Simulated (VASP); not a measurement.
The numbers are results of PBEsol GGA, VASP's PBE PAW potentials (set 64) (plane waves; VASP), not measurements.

Input for VASP

INCAR:
```
! general
SYSTEM  = W
PREC    = Accurate
ENCUT   = 400
LREAL   = .FALSE.
LASPH   = .TRUE.   ! aspherical one-centre terms
ICHARG  = 11   ! fixed density

! electronic loop
EDIFF   = 1E-7   ! SCF stop (eV)
NELM    = 100
ALGO    = Normal   ! blocked Davidson
LMAXMIX = 6   ! l cut-off of mixed one-centre charges

! smearing
ISMEAR  = 0   ! Gaussian
SIGMA   = 0.05   ! width (eV)

! functional
GGA     = PS

! output
LWAVE   = .FALSE.
LCHARG  = .FALSE.
LORBIT  = 11
```

**KPOINTS**
```
k-points along high-symmetry lines
15
Line-mode
Reciprocal
  0.000000   0.000000   0.000000 ! GAMMA
  0.000000   0.500000   0.000000 ! X

  0.000000   0.500000   0.000000 ! X
  0.500000   0.500000   0.000000 ! M

  0.500000   0.500000   0.000000 ! M
  0.000000   0.000000   0.000000 ! GAMMA

  0.000000   0.000000   0.000000 ! GAMMA
  0.500000   0.500000   0.500000 ! R

  0.500000   0.500000   0.500000 ! R
  0.000000   0.500000   0.000000 ! X

  0.500000   0.500000   0.500000 ! R
  0.500000   0.500000   0.000000 ! M
```

File POSCAR:
```
W
1
    5.0362294859     0.0000000000     0.0000000000
    0.0000000000     5.0362294859     0.0000000000
    0.0000000000     0.0000000000     5.0362294859
W
8
Direct
  0.0000000000   0.0000000000   0.0000000000
  0.5000000000   0.5000000000   0.5000000000
  0.0000000000   0.5000000000   0.2500000000
  0.0000000000   0.5000000000   0.7500000000
  0.2500000000   0.0000000000   0.5000000000
  0.7500000000   0.0000000000   0.5000000000
  0.5000000000   0.7500000000   0.0000000000
  0.5000000000   0.2500000000   0.0000000000
```

POTCAR, in this order: W_sv (PBE.64 set). Program: vasp_std. Read from the step before: CHGCAR.

The run wrote:

File OSZICAR:
```
       N       E                     dE             d eps       ncg     rms          rms(c)
DAV:   1     0.145691687579E+04    0.14569E+04   -0.55345E+04 12068   0.170E+03
DAV:   2    -0.484094553352E+01   -0.14618E+04   -0.14228E+04 12212   0.589E+02
DAV:   3    -0.105430191798E+03   -0.10059E+03   -0.93559E+02 13901   0.141E+02
DAV:   4    -0.109883225623E+03   -0.44530E+01   -0.42520E+01 14464   0.253E+01
DAV:   5    -0.110023490130E+03   -0.14026E+00   -0.13939E+00 14464   0.427E+00
DAV:   6    -0.110027857291E+03   -0.43672E-02   -0.43615E-02 14508   0.739E-01
DAV:   7    -0.110028003979E+03   -0.14669E-03   -0.14663E-03 14848   0.136E-01
DAV:   8    -0.110028007446E+03   -0.34667E-05   -0.34663E-05 14576   0.230E-02
DAV:   9    -0.110028007578E+03   -0.13158E-06   -0.13248E-06 11437   0.438E-03
DAV:  10    -0.110028007585E+03   -0.73887E-08   -0.62607E-08  9455   0.127E-03
   1 F= -.11002801E+03 E0= -.11002710E+03  d E =-.182285E-02
```

File OUTCAR:
```
 val. band max:       10.8086012364   @ k =   0.3571   0.3571   0.0000

 cond. band min:      10.8496564979   @ k =   0.1071   0.1071   0.0000



 k-point     1 :       0.0000    0.0000    0.0000
  band No.  band energies     occupation
      1     -63.0438      2.00000
      2     -62.9938      2.00000
      3     -62.9938      2.00000
      4     -62.8448      2.00000
      5     -62.8448      2.00000
      6     -62.8448      2.00000
      7     -62.6241      2.00000
      8     -62.6113      2.00000
      9     -28.1466      2.00000
     10     -28.1466      2.00000
     11     -27.9978      2.00000
     12     -27.6637      2.00000
     13     -27.6637      2.00000
     14     -27.6637      2.00000
     15     -27.3183      2.00000
     16     -27.3183      2.00000
     17     -27.3183      2.00000
     18     -27.0890      2.00000
     19     -27.0890      2.00000
     20     -27.0890      2.00000
     21     -26.9819      2.00000
     22     -26.9819      2.00000
     23     -26.9819      2.00000
     24     -26.6531      2.00000
     25     -26.6531      2.00000
     26     -26.6531      2.00000
     27     -26.6453      2.00000
     28     -26.6453      2.00000
     29     -26.6453      2.00000
     30     -26.2631      2.00000
     31     -26.2631      2.00000
     32     -26.2631      2.00000
     33       1.5731      2.00000
     34       5.0578      2.00000
     35       5.0578      2.00000
     36       6.0460      2.00000
     37       6.4882      2.00000
     38       6.4882      2.00000
     39       6.4882      2.00000
     40       7.1211      2.00000
     41       7.4566      2.00000
     42       7.4566      2.00000
     43       7.4566      2.00000
     44       8.0808      2.00000
     45       8.0808      2.00000
     46       8.0808      2.00000
     47       8.1302      2.00000
     48       8.8223      2.00000
     49       8.8223      2.00000
     50       8.8865      2.00000
     51       8.8865      2.00000
     52       8.8865      2.00000
...
```

The crystal is a metal: the "val. band max" and "cond. band min" in OUTCAR are only the sampled levels next to the Fermi level, and the space between them is no band gap. The density is held fixed in this step, so its total energy and stress have no physical meaning. Unless said otherwise, spin-orbit coupling is left out, though it shifts the bands of the heavy elements here.

The structure comes from a measured W entry (Pm-3n) of the Crystallography Open Database, whose conditions weren't checked. This is β-W (A15 structure), a metastable phase, not the stable bcc metal. It was relaxed first.
